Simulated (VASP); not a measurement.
Method: PBE GGA, VASP's PBE PAW potentials (set 64) (plane waves; VASP).

A VASP calculation is set up with these files.

INCAR:
```
! general
SYSTEM =EuS
PREC   =Accurate
ENCUT  =520
LREAL  =F
LASPH  =T

! electronic loop
EDIFF  =1E-7
NELM   =100
ALGO   =Normal
LMAXMIX=6

! smearing
ISMEAR =-5

! functional
GGA    =PE

! ions
ISIF   =2

! output
LWAVE  =F
LCHARG =T
LORBIT =11
NEDOS  =601
```

### POSCAR
```
EuS
1.0
  0.0000000000   2.9380081755   2.9380081755
  2.9380081755   0.0000000000   2.9380081755
  2.9380081755   2.9380081755   0.0000000000
Eu S
1 1
Cart
  0.0000000000   0.0000000000   0.0000000000
  2.9380081755   2.9380081755   2.9380081755
```

### KPOINTS
```
Automatic mesh
0
Gamma
9 9 9
0 0 0
```

POTCAR, in this order: Eu_2 S (PBE.64 set). Program: vasp_std.

Output of the run:

**OSZICAR**
```
       N       E                     dE             d eps       ncg     rms          rms(c)
DAV:   1     0.734631759940E+02    0.73463E+02   -0.58566E+03   778   0.112E+03
DAV:   2    -0.400393894943E+01   -0.77467E+02   -0.73704E+02  1151   0.296E+02
DAV:   3    -0.107966610208E+02   -0.67927E+01   -0.67027E+01  1264   0.676E+01
DAV:   4    -0.109148566436E+02   -0.11820E+00   -0.11799E+00  1260   0.777E+00
DAV:   5    -0.109167719738E+02   -0.19153E-02   -0.19145E-02  1243   0.909E-01    0.137E+01
DAV:   6    -0.106193960715E+02    0.29738E+00   -0.88983E-01  1236   0.566E+00    0.958E+00
DAV:   7    -0.106345296607E+02   -0.15134E-01   -0.17268E-01  1332   0.279E+00    0.314E+00
DAV:   8    -0.106371964305E+02   -0.26668E-02   -0.23711E-02  1220   0.106E+00    0.128E-01
DAV:   9    -0.106375537613E+02   -0.35733E-03   -0.74895E-04  1003   0.236E-01    0.119E-01
DAV:  10    -0.106378800041E+02   -0.32624E-03   -0.49371E-04   992   0.169E-01    0.756E-02
DAV:  11    -0.106378687308E+02    0.11273E-04   -0.74251E-05  1284   0.572E-02    0.212E-02
DAV:  12    -0.106378696388E+02   -0.90795E-06   -0.30806E-06   973   0.151E-02    0.107E-02
DAV:  13    -0.106378696342E+02    0.45484E-08   -0.78275E-07  1356   0.780E-03
   1 F= -.10637870E+02 E0= -.10637870E+02  d E =0.000000E+00
```

**OUTCAR**
```
------------------------ aborting loop because EDIFF is reached ----------------------------------------
  FORCE on cell =-STRESS in cart. coord.  units (eV):
  Direction    XX          YY          ZZ          XY          YZ          ZX
  --------------------------------------------------------------------------------------
  Total        0.0002350      0.0002350      0.0002350      0.0000000     -0.0000000      0.0000000
  in kB        0.0074239      0.0074239      0.0074239      0.0000000     -0.0000000      0.0000000
  external PRESSURE =       0.0074239 kB  Pullay stress =       0.0000000 kB
  volume of cell :       50.72
      direct lattice vectors                 reciprocal lattice vectors
     0.000000000  2.938008175  2.938008175    -0.170183325  0.170183325  0.170183325
     2.938008175  0.000000000  2.938008175     0.170183325 -0.170183325  0.170183325
     2.938008175  2.938008175  0.000000000     0.170183325  0.170183325 -0.170183325
  FREE ENERGIE OF THE ION-ELECTRON SYSTEM (eV)
  ---------------------------------------------------
  free  energy   TOTEN  =       -10.6378696342 eV

  energy  without entropy=      -10.6378696342  energy(sigma->0) =      -10.63786963

 total charge

# of ion       s       p       d       tot
------------------------------------------
    1        0.265   6.621   0.676   7.562
    2        1.317   2.466   0.000   3.783
--------------------------------------------------
tot          1.582   9.087   0.676  11.345
```
(Selected blocks of OUTCAR.)

File OUTCAR:
```
 val. band max:        1.9416956967   @ k =   0.0000   0.0000   0.0000

 cond. band min:       3.9955519605   @ k =   0.4444   0.4444   0.0000


 Fermi energy:         1.9431245250

 k-point     1 :       0.0000    0.0000    0.0000
  band No.  band energies     occupation
      1     -14.0874      2.00000
      2     -14.0874      2.00000
      3     -14.0874      2.00000
      4      -9.1212      2.00000
      5       1.9417      2.00000
      6       1.9417      2.00000
      7       1.9417      2.00000
      8       5.8832      0.00000
      9       6.0170      0.00000
     10       6.0170      0.00000
     11       6.0170      0.00000

 k-point     2 :       0.1111    0.0000    0.0000
  band No.  band energies     occupation
      1     -14.1568      2.00000
      2     -14.0912      2.00000
      3     -14.0912      2.00000
      4      -8.9963      2.00000
      5       1.4378      2.00000
      6       1.7208      2.00000
      7       1.7208      2.00000
      8       6.0044      0.00000
      9       6.2401      0.00000
     10       6.2401      0.00000
     11       6.5282      0.00000

 k-point     3 :       0.2222    0.0000    0.0000
  band No.  band energies     occupation
      1     -14.3215      2.00000
      2     -14.1007      2.00000
      3     -14.1007      2.00000
      4      -8.6837      2.00000
      5       0.4862      2.00000
      6       1.2638      2.00000
      7       1.2638      2.00000
      8       6.1533      0.00000
      9       6.8551      0.00000
     10       6.8552      0.00000
     11       7.8067      0.00000

 k-point     4 :       0.3333    0.0000    0.0000
  band No.  band energies     occupation
      1     -14.4928      2.00000
      2     -14.1114      2.00000
      3     -14.1114      2.00000
      4      -8.3281      2.00000
      5      -0.3559      2.00000
      6       0.8507      2.00000
      7       0.8507      2.00000
      8       6.6160      0.00000
      9       7.7831      0.00000
...
```

The 4f electrons are frozen in the core of the lanthanide potential, so 4f levels, which can set the real gap, and their magnetism are missing.

The compound is EuS in the rock salt structure. It was relaxed first.
